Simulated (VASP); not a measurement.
Given:

```xyz
3
Lattice="1.5358 -2.6601 0.0000 1.5358 2.6601 0.0000 0.0000 0.0000 3.4734" Properties=species:S:1:pos:R:3 pbc="T T T"
Mg     0.0000     0.0000     0.0000
B      1.5358     0.8867     1.7367
B      1.5358    -0.8867     1.7367
```

Level of theory: PBEsol GGA, VASP's PBE PAW potentials (set 64) (plane waves; VASP). Numerical set-up: 600 eV cut-off, 18×18×12 Γ-centred mesh, first-order Methfessel-Paxton smearing of 0.10 eV, potentials Mg B.

Each row applies one change to this cell, which was relaxed at other settings and keeps the small stress of the first row; at a fixed cut-off the stress holds a Pulay part, so it need not integrate to ΔE exactly. Stress is in GPa, positive when the cell is compressed.

| change | ΔE (meV/atom) | σxx | σyy | σzz | largest shear component, with its sign (GPa) | largest force (eV/Å) |
|---|---|---|---|---|---|---|
| none | 0.0 | -0.97 | -0.97 | 1.55 | 0.00 | 0.000 |
| uniaxial strain of +0.5 % along z | -0.3 | -1.07 | -1.07 | 0.07 | 0.00 | 0.000 |
| uniaxial strain of -0.5 % along z | 0.7 | -0.84 | -0.84 | 3.05 | 0.00 | 0.000 |
| uniaxial strain of +1.0 % along z | -0.1 | -1.19 | -1.19 | -1.34 | 0.00 | 0.000 |
| uniaxial strain of -1.0 % along z | 1.9 | -0.66 | -0.66 | 4.49 | 0.00 | 0.000 |
| uniaxial strain of +1.5 % along z | 0.5 | -1.32 | -1.32 | -2.68 | 0.00 | 0.000 |
| uniaxial strain of -1.5 % along z | 3.4 | -0.40 | -0.40 | 5.86 | 0.00 | 0.000 |
| uniaxial strain of +2.0 % along z | 1.4 | -1.47 | -1.47 | -3.97 | 0.00 | 0.000 |
| uniaxial strain of -2.0 % along z | 5.4 | -0.10 | -0.10 | 7.18 | 0.00 | 0.000 |
| uniaxial strain of +2.5 % along z | 2.8 | -1.60 | -1.60 | -5.22 | 0.00 | 0.000 |
| uniaxial strain of -2.5 % along z | 7.7 | 0.25 | 0.25 | 8.48 | 0.00 | 0.000 |
| uniaxial strain of +3.0 % along z | 4.5 | -1.73 | -1.73 | -6.45 | 0.00 | 0.000 |
| uniaxial strain of -3.0 % along z | 10.4 | 0.62 | 0.62 | 9.78 | 0.00 | 0.000 |

Failed runs are left out, and for metals the shear rows, which the mesh's noise covers.

The compound is MgB2 in the AlB2 type structure.
